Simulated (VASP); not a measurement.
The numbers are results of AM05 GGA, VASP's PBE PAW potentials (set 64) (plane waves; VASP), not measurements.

The input files of a VASP run:

**INCAR**
```
SYSTEM = MnAs
NELM = 100   # most electronic steps
EDIFF = 1E-7   # SCF stop (eV)
PREC = Accurate
ISPIN = 2   # spin-polarised
LWAVE = .False.
ALGO = Normal   # blocked Davidson
LCHARG = .True.
LORBIT = 11   # lm-projected
ISMEAR = -5
LREAL = .False.
LMAXMIX = 4   # l cut-off of mixed one-centre charges
ENCUT = 520
MAGMOM = 2*2.4 2*-0.1
LEFG = .True.
ISIF = 2
LASPH = .True.   # aspherical one-centre terms
GGA = AM   # AM05
NEDOS = 601   # DOS grid
```

POSCAR:
```
MnAs
1
    1.7822863691    -3.0870101060     0.0000000000
    1.7822863691     3.0870101060    -0.0000000000
   -0.0000000000     0.0000000000     5.3110943275
Mn As
2 2
Direct
  0.0000000000   0.0000000000   0.5000000000
  0.0000000000   0.0000000000   0.0000000000
  0.3333330000   0.6666670000   0.2500000000
  0.6666670000   0.3333330000   0.7500000000
```

KPOINTS:
```
Automatic mesh
0
Gamma
11 11 7
0 0 0
```

POTCAR, in this order: Mn_pv As (PBE.64 set). Program: vasp_std.

What VASP printed:

File OSZICAR:
```
       N       E                     dE             d eps       ncg     rms          rms(c)
DAV:   1     0.352122593449E+03    0.35212E+03   -0.19925E+04  6360   0.166E+03
DAV:   2    -0.114540131333E+02   -0.36358E+03   -0.35327E+03  6216   0.460E+02
DAV:   3    -0.319792302537E+02   -0.20525E+02   -0.19993E+02  7704   0.115E+02
DAV:   4    -0.323852708200E+02   -0.40604E+00   -0.40624E+00  6432   0.159E+01
DAV:   5    -0.323910421926E+02   -0.57714E-02   -0.57730E-02  7440   0.213E+00    0.198E+01
DAV:   6    -0.332304626000E+02   -0.83942E+00   -0.48082E+01  6856   0.713E+01    0.198E+01
DAV:   7    -0.294511473579E+02    0.37793E+01   -0.18344E+01  6536   0.485E+01    0.547E+00
DAV:   8    -0.294944572712E+02   -0.43310E-01   -0.11440E+00  6328   0.595E+00    0.292E+00
DAV:   9    -0.294732886810E+02    0.21169E-01   -0.14256E-01  6776   0.358E+00    0.885E-01
DAV:  10    -0.294736767358E+02   -0.38805E-03   -0.11806E-02  6432   0.748E-01    0.478E-01
DAV:  11    -0.294733492764E+02    0.32746E-03   -0.23300E-03  6944   0.448E-01    0.150E-01
DAV:  12    -0.294733270082E+02    0.22268E-04   -0.31589E-04  7624   0.159E-01    0.431E-02
DAV:  13    -0.294732093259E+02    0.11768E-03   -0.47443E-05  6704   0.410E-02    0.150E-02
DAV:  14    -0.294732096908E+02   -0.36490E-06   -0.78172E-06  6536   0.203E-02    0.868E-03
DAV:  15    -0.294732069961E+02    0.26946E-05   -0.72415E-07  6640   0.706E-03    0.261E-03
DAV:  16    -0.294732075021E+02   -0.50599E-06   -0.31483E-07  5168   0.388E-03    0.108E-03
DAV:  17    -0.294732077534E+02   -0.25134E-06   -0.32166E-08  3136   0.125E-03    0.531E-04
DAV:  18    -0.294732077285E+02    0.24973E-07   -0.50388E-09  3120   0.586E-04
   1 F= -.29473208E+02 E0= -.29473208E+02  d E =0.000000E+00  mag=     4.7849
```

**OUTCAR**
```
------------------------ aborting loop because EDIFF is reached ----------------------------------------
  FORCE on cell =-STRESS in cart. coord.  units (eV):
  Direction    XX          YY          ZZ          XY          YZ          ZX
  --------------------------------------------------------------------------------------
  Total        0.0532514      0.0532514      0.3411638      0.0000000      0.0000000     -0.0000000
  in kB        1.4598638      1.4598634      9.3528511      0.0000000      0.0000000     -0.0000000
  external PRESSURE =       4.0908594 kB  Pullay stress =       0.0000000 kB
  volume of cell :       58.44
      direct lattice vectors                 reciprocal lattice vectors
     1.782286369 -3.087010106  0.000000000     0.280538531 -0.161969019  0.000000000
     1.782286369  3.087010106  0.000000000     0.280538531  0.161969019  0.000000000
     0.000000000  0.000000000  5.311094328     0.000000000  0.000000000  0.188285114
 POSITION                                       TOTAL-FORCE (eV/Angst)
 -----------------------------------------------------------------------------------
      0.00000      0.00000      2.65555         0.000000     -0.000000     -0.000000
      0.00000      0.00000      0.00000         0.000000     -0.000000     -0.000000
      1.78229      1.02901      1.32777        -0.000000      0.000000     -0.000000
      1.78229     -1.02901      3.98332         0.000000     -0.000000      0.000000
 -----------------------------------------------------------------------------------
    total drift:                                0.000000      0.000000      0.000000
  FREE ENERGIE OF THE ION-ELECTRON SYSTEM (eV)
  ---------------------------------------------------
  free  energy   TOTEN  =       -29.4732077285 eV

  energy  without entropy=      -29.4732077285  energy(sigma->0) =      -29.47320773

 total charge

# of ion       s       p       d       tot
------------------------------------------
    1        0.314   6.312   5.210  11.836
    2        0.314   6.312   5.210  11.836
    3        1.208   1.562   0.082   2.851
    4        1.208   1.562   0.082   2.851
--------------------------------------------------
tot          3.044  15.748  10.582  29.375

 magnetization (x)

# of ion       s       p       d       tot
------------------------------------------
    1        0.022   0.022   2.384   2.428
    2        0.022   0.022   2.384   2.428
    3       -0.004  -0.088   0.007  -0.086
    4       -0.004  -0.088   0.007  -0.086
--------------------------------------------------
tot          0.036  -0.133   4.782   4.684

 Electric field gradients after diagonalization (V/A^2)
 (convention: |V_zz| > |V_xx| > |V_yy|)
----------------------------------------------------------------------
 ion       V_xx      V_yy      V_zz     asymmetry (V_yy - V_xx)/ V_zz
----------------------------------------------------------------------
   1      22.300    22.298   -44.598       0.000
   2      22.300    22.298   -44.598       0.000
   3     -15.167   -15.167    30.334       0.000
   4     -15.167   -15.167    30.334       0.000
```
(Selected blocks of OUTCAR.)

For a metal the tetrahedron method with Blöchl corrections gives inexact stress and forces.

The compound is MnAs in the NiAs type structure. It was relaxed first, which changed the volume by -14 %.
